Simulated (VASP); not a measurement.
These are optB88-vdW, VASP's PBE PAW potentials (set 64) (plane waves; VASP) values and carry that method's errors.

VASP input:

### INCAR
```
# general
SYSTEM   = TiSe2
PREC     = Accurate
ENCUT    = 520
LREAL    = .FALSE.   # projection in real space or not
LASPH    = .TRUE.

# electronic loop
EDIFF    = 1E-7   # SCF stop (eV)
NELM     = 100   # most electronic steps
ALGO     = Normal   # blocked Davidson
LMAXMIX  = 4   # l cut-off of mixed one-centre charges

# smearing
ISMEAR   = -5

# functional
GGA      = BO
LUSE_VDW = .TRUE.
AGGAC    = 0.0
PARAM1   = 0.1833333333
PARAM2   = 0.22

# ions
ISIF     = 2   # forces and stress, cell fixed

# output
LWAVE    = .FALSE.
LCHARG   = .TRUE.
LORBIT   = 11   # lm-projected
NEDOS    = 601   # DOS grid

# other
LEFG     = .TRUE.
```

### POSCAR
```
TiSe2
1
    1.7754904426    -3.0752397261     0.0000000000
    1.7754904426     3.0752397261     0.0000000000
    0.0000000000     0.0000000000     6.0265746841
Ti Se
1 2
Direct
  0.0000000000   0.0000000000   0.0000000000
  0.3333330000   0.6666670000   0.2562095882
  0.6666670000   0.3333330000   0.7437904118
```

**KPOINTS**
```
Automatic
0
G
  11 11 6
0 0 0
```

POTCAR, in this order: Ti_sv Se (PBE.64 set). Program: vasp_std.

The run wrote:

File OSZICAR:
```
       N       E                     dE             d eps       ncg     rms          rms(c)
DAV:   1     0.207191745048E+03    0.20719E+03   -0.11704E+04  2688   0.147E+03
DAV:   2     0.548796328766E+01   -0.20170E+03   -0.20015E+03  2936   0.367E+02
DAV:   3    -0.146340778667E+02   -0.20122E+02   -0.20085E+02  4312   0.104E+02
DAV:   4    -0.151497086239E+02   -0.51563E+00   -0.51544E+00  3216   0.172E+01
DAV:   5    -0.151749397109E+02   -0.25231E-01   -0.25230E-01  4328   0.311E+00    0.122E+01
DAV:   6    -0.141239444355E+02    0.10510E+01   -0.53952E+01  3808   0.493E+01    0.132E+01
DAV:   7    -0.124198691979E+02    0.17041E+01   -0.40470E+01  3816   0.395E+01    0.519E+00
DAV:   8    -0.120739829962E+02    0.34589E+00   -0.43011E+00  3384   0.148E+01    0.182E+00
DAV:   9    -0.120499126423E+02    0.24070E-01   -0.19451E-01  3144   0.345E+00    0.737E-01
DAV:  10    -0.120453016231E+02    0.46110E-02   -0.64477E-02  3680   0.176E+00    0.255E-01
DAV:  11    -0.120469309498E+02   -0.16293E-02   -0.19791E-02  3592   0.902E-01    0.208E-01
DAV:  12    -0.120456865527E+02    0.12444E-02   -0.45271E-03  3640   0.429E-01    0.350E-02
DAV:  13    -0.120457298685E+02   -0.43316E-04   -0.60866E-05  2848   0.787E-02    0.315E-02
DAV:  14    -0.120456218584E+02    0.10801E-03   -0.12335E-04  4168   0.674E-02    0.428E-03
DAV:  15    -0.120456332549E+02   -0.11396E-04   -0.32318E-06  3008   0.166E-02    0.291E-03
DAV:  16    -0.120456239167E+02    0.93382E-05   -0.12173E-06  2960   0.751E-03    0.110E-03
DAV:  17    -0.120456246876E+02   -0.77085E-06   -0.26157E-08  1536   0.162E-03    0.468E-04
DAV:  18    -0.120456248867E+02   -0.19915E-06   -0.59420E-09  1592   0.804E-04    0.262E-04
DAV:  19    -0.120456255523E+02   -0.66551E-06   -0.82487E-09  1608   0.770E-04    0.569E-05
DAV:  20    -0.120456256551E+02   -0.10285E-06   -0.16898E-09  1464   0.320E-04    0.361E-05
DAV:  21    -0.120456257116E+02   -0.56451E-07   -0.70245E-10  1488   0.199E-04
   1 F= -.12045626E+02 E0= -.12045626E+02  d E =0.000000E+00
```

File OUTCAR:
```
------------------------ aborting loop because EDIFF is reached ----------------------------------------
  FORCE on cell =-STRESS in cart. coord.  units (eV):
  Direction    XX          YY          ZZ          XY          YZ          ZX
  --------------------------------------------------------------------------------------
  Total        0.0693612      0.0693612      0.0880648      0.0000000     -0.0000000     -0.0000000
  in kB        1.6886107      1.6886107      2.1439533      0.0000000     -0.0000000     -0.0000000
  external PRESSURE =       1.8403916 kB  Pullay stress =       0.0000000 kB
  volume of cell :       65.81
      direct lattice vectors                 reciprocal lattice vectors
     1.775490443 -3.075239726  0.000000000     0.281612330 -0.162588951  0.000000000
     1.775490443  3.075239726  0.000000000     0.281612330  0.162588951  0.000000000
     0.000000000  0.000000000  6.026574684     0.000000000  0.000000000  0.165931736
  FREE ENERGIE OF THE ION-ELECTRON SYSTEM (eV)
  ---------------------------------------------------
  free  energy   TOTEN  =       -12.0456257116 eV

  energy  without entropy=      -12.0456257116  energy(sigma->0) =      -12.04562571

 total charge

# of ion       s       p       d       tot
------------------------------------------
    1        2.176   6.154   1.842  10.172
    2        1.479   2.361   0.033   3.873
    3        1.479   2.361   0.033   3.873
--------------------------------------------------
tot          5.134  10.876   1.909  17.918

 Electric field gradients after diagonalization (V/A^2)
 (convention: |V_zz| > |V_xx| > |V_yy|)
----------------------------------------------------------------------
 ion       V_xx      V_yy      V_zz     asymmetry (V_yy - V_xx)/ V_zz
----------------------------------------------------------------------
   1      11.881    11.878   -23.760       0.000
   2      13.427    13.426   -26.853       0.000
   3      13.427    13.426   -26.853       0.000
```
(Selected blocks of OUTCAR.)

For a metal the tetrahedron method with Blöchl corrections gives inexact stress and forces.

The compound is TiSe2 in the 1T layered structure. It was relaxed first.
